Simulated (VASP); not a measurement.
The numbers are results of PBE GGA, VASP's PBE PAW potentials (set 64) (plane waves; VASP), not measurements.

The input files of a VASP run:

**INCAR**
```
SYSTEM = C32Si31
PREC = Normal; ENCUT = 400; LREAL = Auto
LASPH = T; ISYM = 0; NELECT = 251.0
EDIFF = 1E-5; NELM = 100; NELMIN = 4
ALGO = Fast
ISMEAR = 0; SIGMA = 0.05
GGA = PE
ISPIN = 2; MAGMOM = 63*0.0476; NUPDOWN = 3
IBRION = 2; NSW = 60; ISIF = 2
EDIFFG = -0.03
LWAVE = T; LCHARG = F; LORBIT = 10
```

File POSCAR:
```
C32Si31
1
    8.7583314356     0.0000000000     0.0000000000
    0.0000000000     8.7583314356    -0.0000000000
   -0.0000000000    -0.0000000000     8.7583314356
Si C
31 32
Direct
  0.5000000000   0.0000000000   0.0000000000
  0.7500000000   0.2500000000   0.0000000000
  0.7500000000   0.0000000000   0.2500000000
  0.0000000000   0.0000000000   0.0000000000
  0.2500000000   0.2500000000   0.0000000000
  0.5000000000   0.5000000000   0.0000000000
  0.7500000000   0.7500000000   0.0000000000
  0.2500000000   0.0000000000   0.2500000000
  0.4972140000   0.2450620000   0.2548990000
  0.7487510000   0.4986100000   0.2517380000
  0.5000000000   0.0000000000   0.5000000000
  0.7530920000   0.2478430000   0.5054840000
  0.7500000000   0.0000000000   0.7500000000
  0.0000000000   0.5000000000   0.0000000000
  0.2500000000   0.7500000000   0.0000000000
  0.0000000000   0.2500000000   0.2500000000
  0.2464360000   0.5025720000   0.2513470000
  0.5009670000   0.7511950000   0.2477850000
  0.0000000000   0.0000000000   0.5000000000
  0.2545540000   0.2490840000   0.5005970000
  0.7472710000   0.7453040000   0.5019940000
  0.2500000000   0.0000000000   0.7500000000
  0.4975690000   0.2508450000   0.7516880000
  0.7485470000   0.4992160000   0.7487720000
  0.0000000000   0.7500000000   0.2500000000
  0.0000000000   0.5000000000   0.5000000000
  0.2498400000   0.7453320000   0.4997760000
  0.0000000000   0.2500000000   0.7500000000
  0.2466570000   0.4957410000   0.7510680000
  0.5000840000   0.7450840000   0.7446970000
  0.0000000000   0.7500000000   0.7500000000
  0.6250000000   0.1250000000   0.1250000000
  0.8750000000   0.3750000000   0.1250000000
  0.8750000000   0.1250000000   0.3750000000
  0.1250000000   0.1250000000   0.1250000000
  0.3750000000   0.3750000000   0.1250000000
  0.6250000000   0.6250000000   0.1250000000
  0.8750000000   0.8750000000   0.1250000000
  0.3750000000   0.1250000000   0.3750000000
  0.6255350000   0.3803590000   0.3795560000
  0.8750000000   0.6250000000   0.3750000000
  0.6250000000   0.1250000000   0.6250000000
  0.8750000000   0.3750000000   0.6250000000
  0.8750000000   0.1250000000   0.8750000000
  0.1250000000   0.6250000000   0.1250000000
  0.3750000000   0.8750000000   0.1250000000
  0.1250000000   0.3750000000   0.3750000000
  0.3762130000   0.6271890000   0.3754630000
  0.6250000000   0.8750000000   0.3750000000
  0.1250000000   0.1250000000   0.6250000000
  0.3763920000   0.3803710000   0.6268990000
  0.6243910000   0.6218400000   0.6294230000
  0.8750000000   0.8750000000   0.6250000000
  0.3750000000   0.1250000000   0.8750000000
  0.6250000000   0.3750000000   0.8750000000
  0.8750000000   0.6250000000   0.8750000000
  0.1250000000   0.8750000000   0.3750000000
  0.1250000000   0.6250000000   0.6250000000
  0.3750000000   0.8750000000   0.6250000000
  0.1250000000   0.3750000000   0.8750000000
  0.3750000000   0.6250000000   0.8750000000
  0.6250000000   0.8750000000   0.8750000000
  0.1250000000   0.8750000000   0.8750000000
```

**KPOINTS**
```
Automatic mesh
0
Gamma
1 1 1
0 0 0
```

POTCAR, in this order: Si C (PBE.64 set). Program: vasp_gam.

The cell is charged, with a uniform compensating background. The supercell is sampled at Γ alone, which is coarse: total energies, pressure and levels can be off, energies of defects by several tenths of an eV.

Q: Estimate the energy per atom (σ→0).

A: 
| Quantity | Value |
|---|---|
| energy per atom (σ→0) | -7.515 eV/atom |

### OSZICAR
```
...
RMM:   5    -0.473437141345E+03   -0.60023E-05   -0.41643E-05   482   0.160E-02
  12 F= -.47343714E+03 E0= -.47341874E+03  d E =-.124810E-02  mag=     3.0000
       N       E                     dE             d eps       ncg     rms          rms(c)
DAV:   1    -0.473437209257E+03   -0.73914E-04   -0.11228E-02   760   0.283E-01    0.288E-02
RMM:   2    -0.473437209772E+03   -0.51478E-06   -0.16485E-04   632   0.325E-02    0.126E-02
RMM:   3    -0.473437206587E+03    0.31848E-05   -0.32534E-05   429   0.131E-02    0.600E-03
RMM:   4    -0.473437206908E+03   -0.32128E-06   -0.58070E-06   370   0.562E-03
  13 F= -.47343721E+03 E0= -.47341885E+03  d E =-.131366E-02  mag=     3.0000
```

The cell is a supercell with a defect, built from SiC (zinc blende): vac_Si, charge +1. Its total moment was held at 3 μB by NUPDOWN, so this need not be the lowest spin state.
